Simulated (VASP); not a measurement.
Level of theory: PBE GGA, VASP's PBE PAW potentials (set 64) (plane waves; VASP 6.6.1).

Input for VASP

### POSCAR
```
PbF2(111) slab
1.0
  4.2392295280   0.0000000000   0.0000000000
 -2.1196147640   3.6712804381   0.0000000000
  0.0000000000   0.0000000000  32.4459173084
F Pb
10 5
Direct
  0.0000000000   0.0000000000   0.2599710000
  0.6666670000   0.3333330000   0.3666510000
  0.3333330000   0.6666670000   0.3133110000
  0.3333330000   0.6666670000   0.4733300000
  0.0000000000   0.0000000000   0.4199900000
  0.0000000000   0.0000000000   0.5800100000
  0.6666670000   0.3333330000   0.5266700000
  0.6666670000   0.3333330000   0.6866890000
  0.3333330000   0.6666670000   0.6333490000
  0.0000000000   0.0000000000   0.7400290000
  0.6666670000   0.3333330000   0.2866410000
  0.3333330000   0.6666670000   0.3933200000
  0.0000000000   0.0000000000   0.5000000000
  0.6666670000   0.3333330000   0.6066800000
  0.3333330000   0.6666670000   0.7133590000
```

INCAR:
```
LCHARG  =  .FALSE.
IDIPOL  =  3
LREAL  =  .FALSE.
EDIFF  =  1E-5   # SCF stop (eV)
GGA  =  PE
IBRION  =  2
ENCUT  =  450   # plane-wave cut-off (eV)
SYSTEM  =  PbF2(111) slab
NELMIN  =  4
PREC  =  Normal
LASPH  =  .TRUE.
SIGMA  =  0.05
LWAVE  =  .TRUE.
ALGO  =  Normal   # blocked Davidson
EDIFFG  =  -0.03   # ionic stop
NELM  =  100   # most electronic steps
ISMEAR  =  0   # Gaussian
ISIF  =  2   # forces and stress, cell fixed
LDIPOL  =  .TRUE.
LMAXMIX  =  4
DIPOL  =  0.5 0.5 0.5
NSW  =  50   # most ionic steps
```

**KPOINTS**
```
Automatic mesh
0
Gamma
6 6 1
0 0 0
```

POTCAR, in this order: F Pb_d (PBE.64 set). Program: vasp_std.

Output of the run:

OUTCAR:
```
 ion  position               nearest neighbor table
   1  0.000  0.000  0.260-  11 2.60  11 2.60  11 2.60
   2  0.667  0.333  0.367-  12 2.60  12 2.60  12 2.60  11 2.60
   3  0.333  0.667  0.313-  12 2.60  11 2.60  11 2.60  11 2.60
   4  0.333  0.667  0.473-  13 2.60  13 2.60  13 2.60  12 2.60
   5  0.000  0.000  0.420-  12 2.60  12 2.60  12 2.60  13 2.60
   6  0.000  0.000  0.580-  14 2.60  14 2.60  14 2.60  13 2.60
   7  0.667  0.333  0.527-  13 2.60  13 2.60  13 2.60  14 2.60
   8  0.667  0.333  0.687-  14 2.60  15 2.60  15 2.60  15 2.60
   9  0.333  0.667  0.633-  14 2.60  14 2.60  14 2.60  15 2.60
  10  0.000  0.000  0.740-  15 2.60  15 2.60  15 2.60
  11  0.667  0.333  0.287-   3 2.60   1 2.60   3 2.60   1 2.60   1 2.60   3 2.60   2 2.60
  12  0.333  0.667  0.393-   3 2.60   2 2.60   2 2.60   2 2.60   5 2.60   5 2.60   5 2.60   4 2.60
  LATTYP: Found a hexagonal cell.
 ALAT       =     4.2392295280
 C/A-ratio  =     7.6537297861
 Subroutine PRICEL returns:
 Original cell was already a primitive cell.
 Subroutine GETGRP returns: Found 12 space group operations
The static configuration has the point symmetry D_3d.
The dynamic configuration has the point symmetry D_3d.
 Subroutine INISYM returns: Found 12 space group operations
 Subroutine IBZKPT returns following result:
 Found      7 irreducible k-points:

 Following reciprocal coordinates:
            Coordinates               Weight
  0.000000  0.000000  0.000000      1.000000
  0.166667  0.000000  0.000000      6.000000
  0.333333  0.000000  0.000000      6.000000
  0.500000  0.000000  0.000000      3.000000
  0.166667  0.166667  0.000000      6.000000
  0.333333  0.166667  0.000000     12.000000
  0.333333  0.333333  0.000000      2.000000
   k-points           NKPTS =      7   k-points in BZ     NKDIM =      7   number of bands    NBANDS=     84
   number of dos      NEDOS =    301   number of ions     NIONS =     15
   total plane-waves  NPLWV =  96768
   dimension x,y,z NGX =    24 NGY =   24 NGZ =  168
   dimension x,y,z NGXF=    48 NGYF=   48 NGZF=  336
   ions per type =              10   5
   PREC   = normal    normal or accurate (medium, high low for compatibility)
   ISTART =      0    job   : 0-new  1-cont  2-samecut
   ICHARG =      2    charge: 1-file 2-atom 10-const
   ISPIN  =      1    spin polarized calculation?
   LNONCOLLINEAR =      F non collinear calculations
   LSORBIT =      F    spin-orbit coupling
   INIWAV =      1    electr: 0-lowe 1-rand  2-diag
   ENCUT  =  450.0 eV  33.07 Ry    5.75 a.u.   7.33  7.33 56.12*2*pi/ulx,y,z
   NELM   =    100;   NELMIN=  4; NELMDL= -5     # of ELM steps
   EDIFF  = 0.1E-04   stopping-criterion for ELM
   LREAL  =      F    real-space projection
   NLSPLINE    = F    spline interpolate recip. space projectors
   LMAXMIX     =    4 max onsite mixed and CHGCAR
   VOSKOWN=      0    Vosko Wilk Nusair interpolation
   EDIFFG = -.3E-01   stopping-criterion for IOM
   NSW    =     50    number of steps for IOM
   NBLOCK =      1;   KBLOCK =     50    inner block; outer block
   IBRION =      2    ionic relax: 0-MD 1-quasi-New 2-CG
   NFREE  =      1    steps in history (QN), initial steepest desc. (CG)
   ISIF   =      2    stress and relaxation
   ISYM   =      2    0-nonsym 1-usesym 2-fastsym
   TEIN   =    0.0    initial temperature
   TEBEG  =    0.0;   TEEND  =   0.0 temperature during run
   SMASS  =  -3.00    Nose mass-parameter (am)
   PSTRESS=    0.0 pullay stress
   NELECT =     140.0000    total number of electrons
   EFERMI =   0.00;   METHOD = LEGACY
   ISMEAR =     0;   SIGMA  =   0.05  broadening in eV -4-tet -1-fermi 0-gaus
   IALGO  =     38    algorithm
   LDIAG  =      T    sub-space diagonalisation (order eigenvalues)
   IMIX   =      4    mixing-type and parameters
     AMIX     =   0.40;   BMIX     =  1.00
     AMIX_MAG =   1.60;   BMIX_MAG =  1.00
     AMIN     =   0.10
   GGA     = PE    functional components
...
```

OSZICAR:
```
...
DAV:  15    -0.713670636383E+02   -0.18192E-04   -0.14491E-06   900   0.547E-03    0.192E-03
DAV:  16    -0.713670664314E+02   -0.27931E-05   -0.44912E-07   872   0.405E-03
   3 F= -.71367066E+02 E0= -.71367066E+02  d E =-.362610E-01
       N       E                     dE             d eps       ncg     rms          rms(c)
DAV:   1    -0.713531664035E+02    0.13897E-01   -0.13609E+01  1176   0.136E+01    0.420E-01
DAV:   2    -0.713819766941E+02   -0.28810E-01   -0.29968E-01  1292   0.207E+00    0.193E-01
DAV:   3    -0.713817698433E+02    0.20685E-03   -0.71853E-03  1576   0.410E-01    0.141E-01
DAV:   4    -0.713811060712E+02    0.66377E-03   -0.93081E-04  1384   0.265E-01    0.568E-02
DAV:   5    -0.713810127478E+02    0.93323E-04   -0.60007E-04  1532   0.160E-01    0.277E-02
DAV:   6    -0.713809834760E+02    0.29272E-04   -0.18096E-04  1416   0.922E-02    0.188E-02
DAV:   7    -0.713809666974E+02    0.16779E-04   -0.40120E-05  1288   0.641E-02    0.965E-03
DAV:   8    -0.713809691982E+02   -0.25008E-05   -0.22577E-05  1020   0.603E-02
   4 F= -.71380969E+02 E0= -.71380969E+02  d E =-.139028E-01
       N       E                     dE             d eps       ncg     rms          rms(c)
DAV:   1    -0.711279712201E+02    0.25300E+00   -0.10989E+02  1176   0.388E+01    0.138E+00
DAV:   2    -0.714083252236E+02   -0.28035E+00   -0.29741E+00  1368   0.646E+00    0.812E-01
DAV:   3    -0.714035264461E+02    0.47988E-02   -0.82198E-02  1592   0.162E+00    0.539E-01
DAV:   4    -0.713976032169E+02    0.59232E-02   -0.14348E-02  1476   0.128E+00    0.234E-01
DAV:   5    -0.713965122824E+02    0.10909E-02   -0.39873E-03  1660   0.673E-01    0.139E-01
DAV:   6    -0.713953374420E+02    0.11748E-02   -0.22076E-03  1784   0.793E-01    0.559E-02
DAV:   7    -0.713954020209E+02   -0.64579E-04   -0.17417E-03  1460   0.246E-01    0.471E-02
DAV:   8    -0.713954365959E+02   -0.34575E-04   -0.47203E-04  1448   0.137E-01    0.284E-02
DAV:   9    -0.713954104671E+02    0.26129E-04   -0.20754E-04  1280   0.160E-01    0.217E-02
DAV:  10    -0.713954500237E+02   -0.39557E-04   -0.50890E-05  1116   0.521E-02    0.743E-03
DAV:  11    -0.713954825152E+02   -0.32492E-04   -0.19743E-05   992   0.230E-02    0.790E-03
DAV:  12    -0.713955161578E+02   -0.33643E-04   -0.42144E-06   864   0.160E-02    0.433E-03
DAV:  13    -0.713955525497E+02   -0.36392E-04   -0.58928E-06   876   0.164E-02    0.259E-03
DAV:  14    -0.713955687241E+02   -0.16174E-04   -0.28980E-06   888   0.137E-02    0.125E-03
DAV:  15    -0.713955774024E+02   -0.86783E-05   -0.13524E-06   880   0.643E-03
   5 F= -.71395577E+02 E0= -.71395577E+02  d E =-.285110E-01
       N       E                     dE             d eps       ncg     rms          rms(c)
DAV:   1    -0.713544754307E+02    0.41093E-01   -0.18213E+01  1252   0.159E+01    0.519E-01
DAV:   2    -0.714056606035E+02   -0.51185E-01   -0.56070E-01  1504   0.428E+00    0.242E-01
DAV:   3    -0.714055559102E+02    0.10469E-03   -0.11768E-02  1476   0.665E-01    0.190E-01
DAV:   4    -0.714050637205E+02    0.49219E-03   -0.92814E-04  1708   0.195E-01    0.124E-01
DAV:   5    -0.714045537985E+02    0.50992E-03   -0.12467E-03  1584   0.312E-01    0.443E-02
DAV:   6    -0.714044958401E+02    0.57958E-04   -0.38402E-04  1564   0.177E-01    0.296E-02
DAV:   7    -0.714045041653E+02   -0.83253E-05   -0.25499E-04  1528   0.101E-01    0.216E-02
DAV:   8    -0.714045233809E+02   -0.19216E-04   -0.80755E-05  1344   0.558E-02    0.179E-02
DAV:   9    -0.714045298795E+02   -0.64987E-05   -0.16710E-05   988   0.485E-02
   6 F= -.71404530E+02 E0= -.71404530E+02  d E =-.895248E-02
       N       E                     dE             d eps       ncg     rms          rms(c)
DAV:   1    -0.714043620093E+02    0.16137E-03   -0.14391E-01  1264   0.138E+00    0.350E-02
DAV:   2    -0.714046170516E+02   -0.25504E-03   -0.28062E-03  1412   0.266E-01    0.156E-02
DAV:   3    -0.714046246564E+02   -0.76048E-05   -0.79382E-05  1344   0.419E-02    0.140E-02
DAV:   4    -0.714046265200E+02   -0.18635E-05   -0.67359E-06   828   0.163E-02
   7 F= -.71404627E+02 E0= -.71404627E+02  d E =-.904912E-02
       N       E                     dE             d eps       ncg     rms          rms(c)
DAV:   1    -0.714023609375E+02    0.22637E-02   -0.24947E+00  1176   0.597E+00    0.179E-01
DAV:   2    -0.714078526508E+02   -0.54917E-02   -0.57485E-02  1360   0.985E-01    0.816E-02
DAV:   3    -0.714077990972E+02    0.53554E-04   -0.12905E-03  1628   0.176E-01    0.623E-02
DAV:   4    -0.714076679941E+02    0.13110E-03   -0.15563E-04  1280   0.131E-01    0.258E-02
DAV:   5    -0.714076517367E+02    0.16257E-04   -0.12631E-04  1368   0.898E-02    0.116E-02
DAV:   6    -0.714076561073E+02   -0.43707E-05   -0.63616E-05  1300   0.456E-02
   8 F= -.71407656E+02 E0= -.71407656E+02  d E =-.302959E-02
       N       E                     dE             d eps       ncg     rms          rms(c)
DAV:   1    -0.713923335643E+02    0.15318E-01   -0.79541E+00  1176   0.107E+01    0.322E-01
DAV:   2    -0.714098348566E+02   -0.17501E-01   -0.18373E-01  1380   0.180E+00    0.148E-01
DAV:   3    -0.714096226978E+02    0.21216E-03   -0.41604E-03  1648   0.344E-01    0.111E-01
DAV:   4    -0.714091564709E+02    0.46623E-03   -0.55392E-04  1504   0.303E-01    0.438E-02
DAV:   5    -0.714091012484E+02    0.55222E-04   -0.43843E-04  1620   0.204E-01    0.177E-02
DAV:   6    -0.714091024010E+02   -0.11525E-05   -0.16280E-04  1624   0.837E-02    0.134E-02
DAV:   7    -0.714090919310E+02    0.10470E-04   -0.19220E-05  1024   0.599E-02    0.589E-03
DAV:   8    -0.714090917711E+02    0.15981E-06   -0.31084E-05  1116   0.405E-02
   9 F= -.71409092E+02 E0= -.71409092E+02  d E =-.446525E-02
       N       E                     dE             d eps       ncg     rms          rms(c)
DAV:   1    -0.714086136419E+02    0.47829E-03   -0.28390E-01  1176   0.204E+00    0.598E-02
DAV:   2    -0.714092243602E+02   -0.61072E-03   -0.64151E-03  1372   0.379E-01    0.271E-02
DAV:   3    -0.714092181193E+02    0.62410E-05   -0.14462E-04  1292   0.687E-02    0.206E-02
DAV:   4    -0.714092018932E+02    0.16226E-04   -0.16259E-05   992   0.464E-02    0.802E-03
DAV:   5    -0.714092005089E+02    0.13843E-05   -0.23679E-05  1060   0.346E-02
  10 F= -.71409201E+02 E0= -.71409201E+02  d E =-.457399E-02
       N       E                     dE             d eps       ncg     rms          rms(c)
DAV:   1    -0.714062321916E+02    0.29697E-02   -0.20051E+00  1204   0.543E+00    0.142E-01
DAV:   2    -0.714099271362E+02   -0.36949E-02   -0.42764E-02  1516   0.114E+00    0.674E-02
DAV:   3    -0.714098805593E+02    0.46577E-04   -0.19007E-03  1648   0.301E-01    0.557E-02
DAV:   4    -0.714097708507E+02    0.10971E-03   -0.28972E-04  1620   0.155E-01    0.349E-02
DAV:   5    -0.714096371706E+02    0.13368E-03   -0.14281E-04  1680   0.284E-01    0.151E-02
DAV:   6    -0.714096181890E+02    0.18982E-04   -0.18641E-04  1564   0.191E-01    0.113E-02
DAV:   7    -0.714096336586E+02   -0.15470E-04   -0.17996E-04  1324   0.820E-02    0.124E-02
DAV:   8    -0.714096310650E+02    0.25936E-05   -0.51328E-06   844   0.335E-02
  11 F= -.71409631E+02 E0= -.71409631E+02  d E =-.430556E-03
       N       E                     dE             d eps       ncg     rms          rms(c)
DAV:   1    -0.714094527842E+02    0.18087E-03   -0.20645E-01  1192   0.169E+00    0.430E-02
DAV:   2    -0.714097968985E+02   -0.34411E-03   -0.40107E-03  1496   0.338E-01    0.197E-02
DAV:   3    -0.714097941035E+02    0.27949E-05   -0.16910E-04  1476   0.739E-02    0.165E-02
DAV:   4    -0.714097826854E+02    0.11418E-04   -0.11149E-05   920   0.389E-02    0.103E-02
DAV:   5    -0.714097706215E+02    0.12064E-04   -0.16740E-05  1040   0.853E-02    0.458E-03
DAV:   6    -0.714097705868E+02    0.34610E-07   -0.20120E-05  1008   0.430E-02
  12 F= -.71409771E+02 E0= -.71409771E+02  d E =-.570078E-03
```

File OUTCAR:
```
------------------------ aborting loop because EDIFF is reached ----------------------------------------
  FORCE on cell =-STRESS in cart. coord.  units (eV):
  Direction    XX          YY          ZZ          XY          YZ          ZX
  --------------------------------------------------------------------------------------
  Total       -4.5923129     -4.5923129     -3.6955423      0.0000000     -0.0000000     -0.0000000
  in kB      -14.5706024    -14.5706022    -11.7253068      0.0000000     -0.0000000     -0.0000000
  external PRESSURE =     -13.6221705 kB  Pullay stress =       0.0000000 kB
  volume of cell :      504.97
      direct lattice vectors                 reciprocal lattice vectors
     4.239229528  0.000000000  0.000000000     0.235891922  0.136192265  0.000000000
    -2.119614764  3.671280438  0.000000000     0.000000000  0.272384531  0.000000000
     0.000000000  0.000000000 32.445917308     0.000000000  0.000000000  0.030820519
 POSITION                                       TOTAL-FORCE (eV/Angst)
 -----------------------------------------------------------------------------------
     -0.00000      0.00000      8.57722        -0.000000      0.000000      0.013557
      2.11962      1.22376     11.77927        -0.000000      0.000000      0.004952
     -0.00000      2.44752     10.21662        -0.000000      0.000000      0.009171
     -0.00000      2.44752     15.35452        -0.000000      0.000000      0.013551
      0.00000      0.00000     13.57570        -0.000000      0.000000      0.012163
      0.00000      0.00000     18.87022         0.000000     -0.000000     -0.012163
      2.11962      1.22376     17.09140         0.000000     -0.000000     -0.013551
      2.11962      1.22376     22.22930         0.000000     -0.000000     -0.009171
     -0.00000      2.44752     20.66665        -0.000000     -0.000000     -0.004952
      0.00000      0.00000     23.86870         0.000000      0.000000     -0.013557
      2.11962      1.22376      9.29012        -0.000000     -0.000000      0.015048
     -0.00000      2.44752     12.71624        -0.000000     -0.000000     -0.003514
      0.00000      0.00000     16.22296        -0.000000      0.000000     -0.000000
      2.11962      1.22376     19.72968        -0.000000      0.000000      0.003514
     -0.00000      2.44752     23.15580         0.000000      0.000000     -0.015048
 -----------------------------------------------------------------------------------
    total drift:                                0.000000      0.000000      0.000000
  FREE ENERGIE OF THE ION-ELECTRON SYSTEM (eV)
  ---------------------------------------------------
  free  energy   TOTEN  =       -71.4097705868 eV

  energy  without entropy=      -71.4097705868  energy(sigma->0) =      -71.40977059

 reached required accuracy - stopping structural energy minimisation
```
(Selected blocks of OUTCAR.)

File CONTCAR:
```
PbF2(111) slab
   1.00000000000000
     4.2392295280000001    0.0000000000000000    0.0000000000000000
    -2.1196147640000000    3.6712804381000002    0.0000000000000000
     0.0000000000000000    0.0000000000000000   32.4459173083999985
  F               Pb
    10     5
Direct
     0.0000000000000000    0.0000000000000000    0.2643543822542735
     0.6666669999999968    0.3333330000000032    0.3630430652430783
     0.3333330000000032    0.6666669999999968    0.3148814817169999
     0.3333330000000032    0.6666669999999968    0.4732341287945047
     0.0000000000000000    0.0000000000000000    0.4184099789505383
     0.0000000000000000    0.0000000000000000    0.5815900210494617
     0.6666669999999968    0.3333330000000032    0.5267658712054956
     0.6666669999999968    0.3333330000000032    0.6851185182830002
     0.3333330000000032    0.6666669999999968    0.6369569347569218
     0.0000000000000000    0.0000000000000000    0.7356456177457263
     0.6666669999999968    0.3333330000000032    0.2863262015903929
     0.3333330000000032    0.6666669999999968    0.3919210439850755
     0.0000000000000000    0.0000000000000000    0.5000000000000000
     0.6666669999999968    0.3333330000000032    0.6080789560149245
     0.3333330000000032    0.6666669999999968    0.7136737984096072
```

Only the atoms were relaxed: the cell was held fixed (ISIF = 2). The stress left along the vacuum axis isn't real strain, since nothing holds the relaxed slab in that direction: it is Pulay stress from the finite plane-wave basis, which also adds to the in-plane stress.

The cell is a thin slab with vacuum, built from PbF2 (fluorite, the β form): (111) face.
